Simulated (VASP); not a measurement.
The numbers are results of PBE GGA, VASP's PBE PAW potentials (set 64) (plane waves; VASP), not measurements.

Input for VASP

INCAR:
```
ALGO = Normal
EDIFF = 1E-7
ENCUT = 520
GGA = PE
ICHARG = 11
ISMEAR = 0
LASPH = .TRUE.
LCHARG = .FALSE.
LMAXMIX = 4
LORBIT = 11
LREAL = .FALSE.
LWAVE = .FALSE.
NELM = 100
PREC = Accurate
SIGMA = 0.05
SYSTEM = TiN
```

**POSCAR**
```
TiN
1
    0.0000000000     2.1246981812     2.1246981812
    2.1246981812     0.0000000000     2.1246981812
    2.1246981812     2.1246981812     0.0000000000
Ti N
1 1
Direct
  0.0000000000   0.0000000000   0.0000000000
  0.5000000000   0.5000000000   0.5000000000
```

**KPOINTS**
```
k-points along high-symmetry lines
15
Line-mode
Reciprocal
  0.000000   0.000000   0.000000 ! GAMMA
  0.500000   0.000000   0.500000 ! X

  0.500000   0.000000   0.500000 ! X
  0.625000   0.250000   0.625000 ! U

  0.375000   0.375000   0.750000 ! K
  0.000000   0.000000   0.000000 ! GAMMA

  0.000000   0.000000   0.000000 ! GAMMA
  0.500000   0.500000   0.500000 ! L

  0.500000   0.500000   0.500000 ! L
  0.500000   0.250000   0.750000 ! W

  0.500000   0.250000   0.750000 ! W
  0.500000   0.000000   0.500000 ! X
```

POTCAR, in this order: Ti_sv N (PBE.64 set). Program: vasp_std. Read from the step before: CHGCAR.

The run wrote:

OUTCAR:
```
 ion  position               nearest neighbor table
   1  0.000  0.000  0.000-   2 2.12   2 2.12   2 2.12   2 2.12   2 2.12   2 2.12
   2  0.500  0.500  0.500-   1 2.12   1 2.12   1 2.12   1 2.12   1 2.12   1 2.12
  LATTYP: Found a face centered cubic cell.
 ALAT       =     4.2493963624
 Subroutine PRICEL returns:
 Original cell was already a primitive cell.
 Subroutine GETGRP returns: Found 48 space group operations
The static configuration has the point symmetry O_h .
The dynamic configuration has the point symmetry O_h .
 Subroutine INISYM returns: Found 48 space group operations
   k-points           NKPTS =     90   k-points in BZ     NKDIM =     90   number of bands    NBANDS=     12
   number of dos      NEDOS =    301   number of ions     NIONS =      2
   total plane-waves  NPLWV =  13824
   dimension x,y,z NGX =    24 NGY =   24 NGZ =   24
   dimension x,y,z NGXF=    48 NGYF=   48 NGZF=   48
   ions per type =               1   1
   PREC   = accura    normal or accurate (medium, high low for compatibility)
   ISTART =      0    job   : 0-new  1-cont  2-samecut
   ICHARG =     11    charge: 1-file 2-atom 10-const
   ISPIN  =      1    spin polarized calculation?
   LNONCOLLINEAR =      F non collinear calculations
   LSORBIT =      F    spin-orbit coupling
   INIWAV =      1    electr: 0-lowe 1-rand  2-diag
   ENCUT  =  520.0 eV  38.22 Ry    6.18 a.u.   5.59  5.59  5.59*2*pi/ulx,y,z
   NELM   =    100;   NELMIN=  2; NELMDL= -5     # of ELM steps
   EDIFF  = 0.1E-06   stopping-criterion for ELM
   LREAL  =      F    real-space projection
   NLSPLINE    = F    spline interpolate recip. space projectors
   LMAXMIX     =    4 max onsite mixed and CHGCAR
   VOSKOWN=      0    Vosko Wilk Nusair interpolation
   EDIFFG = 0.1E-05   stopping-criterion for IOM
   NSW    =      0    number of steps for IOM
   NBLOCK =      1;   KBLOCK =      1    inner block; outer block
   IBRION =     -1    ionic relax: 0-MD 1-quasi-New 2-CG
   NFREE  =      0    steps in history (QN), initial steepest desc. (CG)
   ISIF   =      2    stress and relaxation
   ISYM   =      2    0-nonsym 1-usesym 2-fastsym
   TEIN   =    0.0    initial temperature
   TEBEG  =    0.0;   TEEND  =   0.0 temperature during run
...
```

### OSZICAR
```
       N       E                     dE             d eps       ncg     rms          rms(c)
DAV:   1     0.134508049615E+03    0.13451E+03   -0.90537E+03  2160   0.171E+03
DAV:   2    -0.636150185939E+01   -0.14087E+03   -0.13543E+03  2288   0.411E+02
DAV:   3    -0.169044718296E+02   -0.10543E+02   -0.10026E+02  3044   0.106E+02
DAV:   4    -0.173765112594E+02   -0.47204E+00   -0.45356E+00  2804   0.177E+01
DAV:   5    -0.173903509819E+02   -0.13840E-01   -0.13762E-01  2992   0.277E+00
DAV:   6    -0.173906170463E+02   -0.26606E-03   -0.26594E-03  2668   0.315E-01
DAV:   7    -0.173906212653E+02   -0.42190E-05   -0.42207E-05  3084   0.353E-02
DAV:   8    -0.173906213666E+02   -0.10129E-06   -0.99558E-07  2176   0.397E-03
DAV:   9    -0.173906213676E+02   -0.94201E-09   -0.93001E-09  1520   0.663E-04
   1 F= -.17390621E+02 E0= -.17388944E+02  d E =-.335410E-02
```

**OUTCAR**
```
 val. band max:       10.7860433241   @ k =   0.0268   0.0268   0.0536

 cond. band min:      10.8073318213   @ k =   0.0357   0.0357   0.0357



 k-point     1 :       0.0000    0.0000    0.0000
  band No.  band energies     occupation
      1     -46.5050      2.00000
      2     -22.4883      2.00000
      3     -22.4883      2.00000
      4     -22.4883      2.00000
      5      -5.6937      2.00000
      6       9.3382      2.00000
      7       9.3382      2.00000
      8       9.3382      2.00000
      9      10.7646      1.51060
     10      10.7646      1.51060
     11      10.7646      1.51060
     12      11.9463      0.00000

 k-point     2 :       0.0357    0.0000    0.0357
  band No.  band energies     occupation
      1     -46.5035      2.00000
      2     -22.4962      2.00000
      3     -22.4908      2.00000
      4     -22.4908      2.00000
      5      -5.6607      2.00000
      6       9.0285      2.00000
      7       9.2370      2.00000
      8       9.2370      2.00000
      9      10.7253      1.92870
     10      10.9023      0.00136
     11      10.9023      0.00136
     12      11.9585      0.00000

 k-point     3 :       0.0714    0.0000    0.0714
  band No.  band energies     occupation
      1     -46.4989      2.00000
      2     -22.5192      2.00000
      3     -22.4983      2.00000
      4     -22.4983      2.00000
      5      -5.5648      2.00000
      6       8.3539      2.00000
      7       9.0139      2.00000
      8       9.0139      2.00000
      9      10.6112      2.00000
     10      11.2320      0.00000
     11      11.2320      0.00000
     12      11.9944      0.00000

 k-point     4 :       0.1071    0.0000    0.1071
  band No.  band energies     occupation
      1     -46.4914      2.00000
      2     -22.5557      2.00000
      3     -22.5102      2.00000
      4     -22.5102      2.00000
      5      -5.4141      2.00000
      6       7.5914      2.00000
      7       8.7686      2.00000
...
```

The density is held fixed in this step, so its total energy and stress have no physical meaning.

The structure was generated: TiN was put into the rock salt type (Fm-3m), which need not be its known phase. It was relaxed first, which changed the volume by -38 %. The electron count is odd and the run is not spin-polarised, which forces a metal.
